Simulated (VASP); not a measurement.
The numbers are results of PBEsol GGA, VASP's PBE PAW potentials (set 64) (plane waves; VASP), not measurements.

A VASP calculation is set up with these files.

KPOINTS:
```
Automatic mesh
0
Gamma
10 10 10
0 0 0
```

### INCAR
```
SYSTEM=TmTe
PREC=Accurate; ENCUT=480; LREAL=.False.
LASPH=.True.
EDIFF=1E-7; NELM=100; ALGO=Normal
LMAXMIX=6
ISMEAR=1; SIGMA=0.1
GGA=PS
ISIF=2
LWAVE=.False.; LCHARG=.False.
```

POSCAR:
```
TmTe
1
    0.0000000000     2.9963264619     2.9963264619
    2.9963264619     0.0000000000     2.9963264619
    2.9963264619     2.9963264619     0.0000000000
Tm Te
1 1
Direct
  0.4916564499   0.4916564499   0.5083435501
  0.0000000000   0.0000000000   0.0000000000
```

POTCAR, in this order: Tm_3 Te (PBE.64 set). Program: vasp_std.

The resulting files:

### OSZICAR
```
       N       E                     dE             d eps       ncg     rms          rms(c)
DAV:   1     0.509958456567E+02    0.50996E+02   -0.60161E+03  2244   0.109E+03
DAV:   2    -0.636019759685E+01   -0.57356E+02   -0.53618E+02  2788   0.283E+02
DAV:   3    -0.107309453353E+02   -0.43707E+01   -0.40989E+01  3518   0.483E+01
DAV:   4    -0.108741583675E+02   -0.14321E+00   -0.13776E+00  3486   0.709E+00
DAV:   5    -0.108778089218E+02   -0.36506E-02   -0.36357E-02  3293   0.101E+00    0.188E+01
DAV:   6    -0.108566555288E+02    0.21153E-01   -0.91555E-02  3647   0.270E+00    0.115E+01
DAV:   7    -0.108712904926E+02   -0.14635E-01   -0.63059E-02  3612   0.259E+00    0.377E-01
DAV:   8    -0.108684878719E+02    0.28026E-02   -0.14782E-02  3617   0.996E-01    0.854E-02
DAV:   9    -0.108684954488E+02   -0.75768E-05   -0.35992E-04  2782   0.159E-01    0.539E-02
DAV:  10    -0.108684937605E+02    0.16883E-05   -0.27395E-05  3568   0.482E-02    0.229E-02
DAV:  11    -0.108684931568E+02    0.60365E-06   -0.46312E-06  3645   0.174E-02    0.137E-02
DAV:  12    -0.108684927630E+02    0.39379E-06   -0.47562E-07  3608   0.659E-03    0.296E-03
DAV:  13    -0.108684927056E+02    0.57412E-07   -0.28943E-08  1800   0.166E-03
   1 F= -.10868493E+02 E0= -.10868513E+02  d E =0.597333E-04
```

File OUTCAR:
```
------------------------ aborting loop because EDIFF is reached ----------------------------------------
  FORCE on cell =-STRESS in cart. coord.  units (eV):
  Direction    XX          YY          ZZ          XY          YZ          ZX
  --------------------------------------------------------------------------------------
  Total       -0.0125957     -0.0125957      0.0921365      0.0000000      0.0000000     -0.0000000
  in kB       -0.3750898     -0.3750898      2.7437524      0.0000000      0.0000000     -0.0000000
  external PRESSURE =       0.6645243 kB  Pullay stress =       0.0000000 kB
  volume of cell :       53.80
      direct lattice vectors                 reciprocal lattice vectors
     0.000000000  2.996326462  2.996326462    -0.166871002  0.166871002  0.166871002
     2.996326462  0.000000000  2.996326462     0.166871002 -0.166871002  0.166871002
     2.996326462  2.996326462  0.000000000     0.166871002  0.166871002 -0.166871002
 POSITION                                       TOTAL-FORCE (eV/Angst)
 -----------------------------------------------------------------------------------
      2.99633      2.99633      2.94633         0.000000      0.000000      0.321521
      0.00000      0.00000      0.00000         0.000000      0.000000     -0.321521
 -----------------------------------------------------------------------------------
    total drift:                                0.000000      0.000000     -0.000027
  FREE ENERGIE OF THE ION-ELECTRON SYSTEM (eV)
  ---------------------------------------------------
  free  energy   TOTEN  =       -10.8684927056 eV

  energy  without entropy=      -10.8685524390  energy(sigma->0) =      -10.86851262
```
(Selected blocks of OUTCAR.)

File OUTCAR:
```
 val. band max:        7.0053410337   @ k =  -0.1000   0.1000   0.0000

 cond. band min:       7.0893738119   @ k =   0.2000   0.0000   0.0000


 Fermi energy:         7.0457366031

 k-point     1 :       0.0000    0.0000    0.0000
  band No.  band energies     occupation
      1     -19.5214      2.00000
      2     -19.5193      2.00000
      3     -19.5193      2.00000
      4      -6.6572      2.00000
      5       4.8331      2.00000
      6       4.8357      2.00000
      7       4.8357      2.00000
      8       6.7699      2.00068
      9       6.7831      2.00129
     10       6.7831      2.00129
     11       7.5045     -0.00000

 k-point     2 :       0.1000    0.0000    0.0000
  band No.  band energies     occupation
      1     -19.5313      2.00000
      2     -19.5210      2.00000
      3     -19.5198      2.00000
      4      -6.5537      2.00000
      5       3.9906      2.00000
      6       4.4433      2.00000
      7       4.4505      2.00000
      8       6.9252      2.07079
      9       6.9603      2.00542
     10       6.9766      1.91370
     11       8.0482     -0.00000

 k-point     3 :       0.2000    0.0000    0.0000
  band No.  band energies     occupation
      1     -19.5601      2.00000
      2     -19.5224      2.00000
      3     -19.5211      2.00000
      4      -6.2637      2.00000
      5       2.6130      2.00000
      6       3.7708      2.00000
      7       3.7742      2.00000
      8       7.0894      0.33364
      9       7.3733     -0.00004
     10       7.3736     -0.00004
     11       9.2381      0.00000

 k-point     4 :       0.3000    0.0000    0.0000
  band No.  band energies     occupation
      1     -19.5953      2.00000
      2     -19.5240      2.00000
      3     -19.5227      2.00000
      4      -5.8553      2.00000
      5       1.3560      2.00000
      6       3.2040      2.00000
      7       3.2058      2.00000
      8       7.3692     -0.00005
      9       7.9873     -0.00000
...
```

The 4f electrons are frozen in the core of the lanthanide potential, so 4f levels, which can set the real gap, and their magnetism are missing. Unless said otherwise, spin-orbit coupling is left out, though it shifts the bands of the heavy elements here.

The structure comes from a computed database's TmTe entry (Fm-3m); how it stands against other phases isn't given here. This cell was strained or had an atom moved on purpose. The electron count is odd and the run is not spin-polarised, which forces a metal.
